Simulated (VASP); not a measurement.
# ZnAs2 (P4/nmm) in VASP: single point with PBE

Aim: the single point of ZnAs2 with PBE.

Program: VASP 6.6.1. These are calculated values, not measurements. Logs are shortened: lines on timing, memory, paths and dates and some standing lists are left out, and cuts for length are marked.

### 1 The cell of the first run

It takes space group P4/nmm (No. 129, tetragonal). Conventional cell: a = 3.775 Å, b = 3.775 Å, c = 7.731 Å, α = 90.00°, β = 90.00°, γ = 90.00°. As (site symmetry 4mm) has 5 Zn at 2.72 to 3.13 Å and 4 As at 3.17 Å within 3.6 Å. Within 3.5 Å of As (site symmetry -4m2) lie 8 As at 2.67 to 3.17 Å and 4 Zn at 2.79 Å. Within 3.6 Å of Zn (site symmetry 4mm) lie 9 As at 2.72 to 3.13 Å.

### 2 Single point, PBE

INCAR reads:

```
PREC     = Accurate       # precision mode
ENCUT    = 500            # plane-wave cutoff, eV
EDIFF    = 1E-6           # SCF threshold, eV
ISMEAR   = -1             # smearing method
SIGMA    = 0.1            # smearing width, eV
LREAL    = False          # projectors in reciprocal space
LASPH    = True           # aspherical terms in the spheres
NELM     = 120            # most SCF steps
ALGO     = Normal         # electronic algorithm
ISIF     = 2              # what is computed and relaxed
LWAVE    = False          # write WAVECAR
LCHARG   = False          # write CHGCAR
GGA      = PE             # functional
NBANDS   = 31             # bands
GGA_COMPAT= False
```

KPOINTS reads:

```
regular mesh
0
Gamma
  9 9 5
```

POSCAR reads:

```
ZnAs2
1.0
    3.7747360000      0.0000000000      0.0000000000
    0.0000000000      3.7747360000      0.0000000000
    0.0000000000      0.0000000000      7.7311700000
As Zn
4 2
Direct
    0.0000000000      0.5000000000      0.3300000000
    0.5000000000      0.0000000000      0.6700000000
    0.0000000000      0.0000000000      0.0000000000
    0.5000000000      0.5000000000      0.0000000000
    0.0000000000      0.5000000000      0.7350000000
    0.5000000000      0.0000000000      0.2650000000
```

Potentials or basis: VASP PAW PBE potentials, release 64 (As, Zn).

Run with:

```console
$ cat potpaw_PBE.64/As/POTCAR potpaw_PBE.64/Zn/POTCAR > POTCAR
$ mpirun -np 1 vasp_std > vasp.out
```

OUTCAR:

```text
PREC = Accurate
   ENCUT = 500
   EDIFF = 1E-6
   ISMEAR = -1
   LREAL = False
   LASPH = True
   NELM = 120
   ISIF = 2
   GGA = PE

 ion  position               nearest neighbor table
   1  0.000  0.500  0.330-   6 2.72   6 2.72   6 2.72   6 2.72
   2  0.500  0.000  0.670-   5 2.72   5 2.72   5 2.72   5 2.72
   3  0.000  0.000  0.000-   4 2.67   4 2.67   4 2.67   4 2.67   5 2.79   6 2.79   6 2.79   5 2.79

   4  0.500  0.500  0.000-   3 2.67   3 2.67   3 2.67   3 2.67   6 2.79   6 2.79   5 2.79   5 2.79

   5  0.000  0.500  0.735-   2 2.72   2 2.72   2 2.72   2 2.72   3 2.79   4 2.79   4 2.79   3 2.79

   6  0.500  0.000  0.265-   1 2.72   1 2.72   1 2.72   1 2.72   4 2.79   4 2.79   3 2.79   3 2.79

  LATTYP: Found a simple tetragonal cell.
 ALAT       =     3.7747360000
 C/A-ratio  =     2.0481352868

  Lattice vectors:

 A1 = (   3.7747360000,   0.0000000000,   0.0000000000)
 A2 = (   0.0000000000,   3.7747360000,   0.0000000000)
 A3 = (   0.0000000000,   0.0000000000,   7.7311700000)

Analysis of symmetry for initial positions (statically):
=====================================================================
 Subroutine PRICEL returns:
 Original cell was already a primitive cell.

 Routine SETGRP: Setting up the symmetry group for a
 simple tetragonal supercell.

 Subroutine GETGRP returns: Found 16 space group operations
 (whereof  8 operations were pure point group operations)
 out of a pool of 16 trial point group operations.

The static configuration has the point symmetry D_2d.
 The point group associated with its full space group is D_4h.

Analysis of symmetry for dynamics (positions and initial velocities):
=====================================================================
 Subroutine PRICEL returns:
 Original cell was already a primitive cell.

 Routine SETGRP: Setting up the symmetry group for a
 simple tetragonal supercell.

 Subroutine GETGRP returns: Found 16 space group operations
 (whereof  8 operations were pure point group operations)
 out of a pool of 16 trial point group operations.

The dynamic configuration has the point symmetry D_2d.
 The point group associated with its full space group is D_4h.

 Subroutine INISYM returns: Found 16 space group operations
 (whereof  8 operations are pure point group operations),
 and found     1 'primitive' translations

----------------------------------------------------------------------------------------

                                     Primitive cell

  volume of cell :     110.1586

  direct lattice vectors                    reciprocal lattice vectors
     3.774736000  0.000000000  0.000000000     0.264919189  0.000000000  0.000000000
     0.000000000  3.774736000  0.000000000     0.000000000  0.264919189  0.000000000
     0.000000000  0.000000000  7.731170000     0.000000000  0.000000000  0.129346528

  length of vectors
     3.774736000  3.774736000  7.731170000     0.264919189  0.264919189  0.129346528

  position of ions in fractional coordinates (direct lattice)
     0.000000000  0.500000000  0.330000000
     0.500000000  0.000000000  0.670000000
     0.000000000  0.000000000  0.000000000
     0.500000000  0.500000000  0.000000000
     0.000000000  0.500000000  0.735000000
     0.500000000  0.000000000  0.265000000

  ion indices of the primitive-cell ions
   primitive index   ion index
                 1           1
                 2           2
                 3           3
                 4           4
                 5           5
                 6           6

----------------------------------------------------------------------------------------

 KPOINTS: regular mesh

Automatic generation of k-mesh.
 Grid dimensions read from file:
 generate k-points for:    9    9    5

 Generating k-lattice:

  Cartesian coordinates                     Fractional coordinates (reciprocal lattice)
     0.029435465  0.000000000  0.000000000     0.111111111  0.000000000  0.000000000
     0.000000000  0.029435465  0.000000000     0.000000000  0.111111111  0.000000000
     0.000000000  0.000000000  0.025869306     0.000000000  0.000000000  0.200000000

  Length of vectors
     0.029435465  0.029435465  0.025869306

  Shift w.r.t. Gamma in fractional coordinates (k-lattice)
     0.000000000  0.000000000  0.000000000

 Subroutine IBZKPT returns following result:
 ===========================================

 Found     45 irreducible k-points:

 Following reciprocal coordinates:
            Coordinates               Weight
  0.000000  0.000000  0.000000      1.000000
  0.111111  0.000000  0.000000      4.000000
  0.222222  0.000000  0.000000      4.000000
  0.333333  0.000000  0.000000      4.000000
  0.444444  0.000000  0.000000      4.000000
  0.111111  0.111111  0.000000      4.000000
[... 16 lines left out ...]
  0.333333  0.111111  0.200000     16.000000
  0.444444  0.111111  0.200000     16.000000
 [... further k-points ...]
   k-points           NKPTS =     45   k-points in BZ     NKDIM =     45   number of bands    NBANDS=     31
   number of dos      NEDOS =    301   number of ions     NIONS =      6
   total plane-waves  NPLWV =  43904
   dimension x,y,z NGX =    28 NGY =   28 NGZ =   56
   dimension x,y,z NGXF=    56 NGYF=   56 NGZF=  112
   ions per type =               4   2
   NGX,Y,Z   is equivalent  to a cutoff of  12.33, 12.33, 12.04 a.u.
   NGXF,Y,Z  is equivalent  to a cutoff of  24.66, 24.66, 24.08 a.u.
 SYSTEM =  unknown system
   PREC   = accura    normal or accurate (medium, high low for compatibility)
   ISTART =      0    job   : 0-new  1-cont  2-samecut
   ICHARG =      2    charge: 1-file 2-atom 10-const
   ISPIN  =      1    spin polarized calculation?
   LNONCOLLINEAR =      F non collinear calculations
   LSORBIT =      F    spin-orbit coupling
   LASPH  =      T    aspherical Exc in radial PAW
   ENCUT  =  500.0 eV  36.75 Ry    6.06 a.u.   6.88  6.88 14.10*2*pi/ulx,y,z
   NELM   =    120;   NELMIN=  2; NELMDL= -5     # of ELM steps
   EDIFF  = 0.1E-05   stopping-criterion for ELM
   LREAL  =      F    real-space projection
   EDIFFG = 0.1E-04   stopping-criterion for IOM
   NSW    =      0    number of steps for IOM
   IBRION =     -1    ionic relax: 0-MD 1-quasi-New 2-CG
   NFREE  =      0    steps in history (QN), initial steepest desc. (CG)
   ISIF   =      2    stress and relaxation
   ISYM   =      2    0-nonsym 1-usesym 2-fastsym
   POTIM  = 0.5000    time-step for ionic-motion
   TEBEG  =    0.0;   TEEND  =   0.0 temperature during run
   PSTRESS=    0.0 pullay stress
   NELECT =      44.0000    total number of electrons
   NUPDOWN=      -1.0000    fix difference up-down
   EMIN   =  10.00;   EMAX   =-10.00  energy-range for DOS
   EFERMI =   0.00;   METHOD = LEGACY
   ISMEAR =    -1;   SIGMA  =   0.10  broadening in eV -4-tet -1-fermi 0-gaus
   EFERMI_NEDOS =   21; number of points for ismear=-14 and -15
   IALGO  =     38    algorithm
   IMIX   =      4    mixing-type and parameters
     AMIX     =   0.40;   BMIX     =  1.00
     AMIX_MAG =   1.60;   BMIX_MAG =  1.00
  volume/ion in A,a.u.               =      18.36       123.90
  Fermi-wavevector in a.u.,A,eV,Ry     =   1.205645  2.278339 19.777168  1.453581
  Thomas-Fermi vector in A             =   2.341336
   LORBIT       =      0    0 simple, 1 ext, 2 COOP (PROOUT), +10 PAW based schemes
   GGA     = PE    functional components
   LHFCALC =     F    Hartree Fock is set to
   AEXX    =    0.0000 exact exchange contribution
   IVDW    =     0    specifies the selected vdW correction
   LEPSILON=     F    determine dielectric tensor
   LRPA    =     F    only Hartree local field effects (RPA)
 non-spin polarized calculation
  energy-cutoff  :      500.00
  volume of cell :      110.16
 maximum number of plane-waves:      2817
 NGX is ok and might be reduce to    28
   NGX = 13   NGY = 13   NGZ = 29

 number of electron      44.0000049 magnetization

 Free energy of the ion-electron system (eV)
  ---------------------------------------------------
  ext. energy  EPLUGINS =         0.00000000
  ---------------------------------------------------
  free energy    TOTEN  =       -18.49537056 eV

  energy without entropy =      -18.38754483  energy(sigma->0) =      -18.44145770

 E-fermi :   5.1012     XC(G=0): -10.7357

 val. band max:        5.0752843563   @ k =   0.4444   0.4444   0.2000
 cond. band min:       5.1179949309   @ k =   0.4444   0.1111   0.4000
 fundamental gap:      0.0427105746
 Fermi energy:         5.1012224670

 k-point     1 :       0.0000    0.0000    0.0000
  band No.  band energies     occupation
      1     -10.0707      2.00000
      2      -6.4776      2.00000
      3      -6.2881      2.00000
      4      -2.8872      2.00000
      5      -2.2887      2.00000
      6      -2.2774      2.00000
[... 23 lines left out ...]
     30      10.4211      0.00000
     31      12.5196      0.00000

 k-point     2 :       0.1111    0.0000    0.0000
  band No.  band energies     occupation
      1      -9.9487      2.00000
      2      -6.3885      2.00000
      3      -6.2009      2.00000
      4      -3.3246      2.00000
      5      -2.2843      2.00000
      6      -2.2821      2.00000
[... 23 lines left out ...]
     30      10.9833      0.00000
     31      11.4121      0.00000

 k-point     3 :       0.2222    0.0000    0.0000
  band No.  band energies     occupation
      1      -9.5842      2.00000
      2      -6.1563      2.00000
      3      -5.9551      2.00000
      4      -4.4204      2.00000
      5      -2.3155      2.00000
      6      -2.2860      2.00000
[... 703 lines left out ...]
     30      10.3199      0.00000
     31      11.4234      0.00000

 k-point    24 :       0.4444    0.1111    0.2000
  band No.  band energies     occupation
      1      -8.0351      2.00000
      2      -7.0343      2.00000
      3      -5.4287      2.00000
      4      -5.1879      2.00000
      5      -2.4570      2.00000
      6      -2.4225      2.00000
[... 23 lines left out ...]
     30      10.4620      0.00000
     31      11.6108      0.00000

 [... further k-points ...]

------------------------ aborting loop because EDIFF is reached ----------------------------------------

  FORCE on cell =-STRESS in cart. coord.  units (eV):
  Direction    XX          YY          ZZ          XY          YZ          ZX
  --------------------------------------------------------------------------------------
  -------------------------------------------------------------------------------------
  Total        3.9444095      3.9444095      3.1261084      0.0000000      0.0000000      0.0000000
  in kB       57.3685914     57.3685914     45.4669926      0.0000000      0.0000000      0.0000000
  external PRESSURE =      53.4013918 kB  Pullay stress =       0.0000000 kB

 VOLUME and BASIS-vectors are now :
 -----------------------------------------------------------------------------
  energy-cutoff  :      500.00
  volume of cell :      110.16
      direct lattice vectors                 reciprocal lattice vectors
     3.774736000  0.000000000  0.000000000     0.264919189  0.000000000  0.000000000
     0.000000000  3.774736000  0.000000000     0.000000000  0.264919189  0.000000000
     0.000000000  0.000000000  7.731170000     0.000000000  0.000000000  0.129346528

 POSITION                                       TOTAL-FORCE (eV/Angst)
 -----------------------------------------------------------------------------------
      0.00000      1.88737      2.55129         0.000000     -0.000000      0.560605
      1.88737      0.00000      5.17988         0.000000     -0.000000     -0.560605
      0.00000      0.00000      0.00000         0.000000      0.000000      0.000000
      1.88737      1.88737      0.00000         0.000000     -0.000000      0.000000
      0.00000      1.88737      5.68241        -0.000000     -0.000000     -1.145146
      1.88737      0.00000      2.04876         0.000000     -0.000000      1.145146
 -----------------------------------------------------------------------------------
    total drift:                                0.000000      0.000000      0.000000

  FREE ENERGIE OF THE ION-ELECTRON SYSTEM (eV)
  ---------------------------------------------------
  free  energy   TOTEN  =       -18.4953705649 eV

  energy  without entropy=      -18.3875448306  energy(sigma->0) =      -18.44145770
```

It took 2.1 min on 1 thread of Intel Xeon 8481C, shared host; peak memory 0.27 GiB.

Results:

- Free energy: -18.4954 eV
- Pressure: 5.3 GPa
- Largest force: 1.145 eV/Å
- Band gap on the k mesh: zero (bands 22 and 23 overlap by 1.48 eV)

Forces on the atoms (eV/Å):
```
As   0.000  0.000  0.561
As   0.000  0.000 -0.561
As   0.000  0.000  0.000
As   0.000  0.000  0.000
Zn   0.000  0.000 -1.145
Zn   0.000  0.000  1.145
```

Caveat: the cell stands under pressure; forces of over 1 eV/Å act on the atoms, so gaps and moduli don't describe the material at rest.

The gap in the log of VASP goes by the Fermi energy; the results here count the filled bands.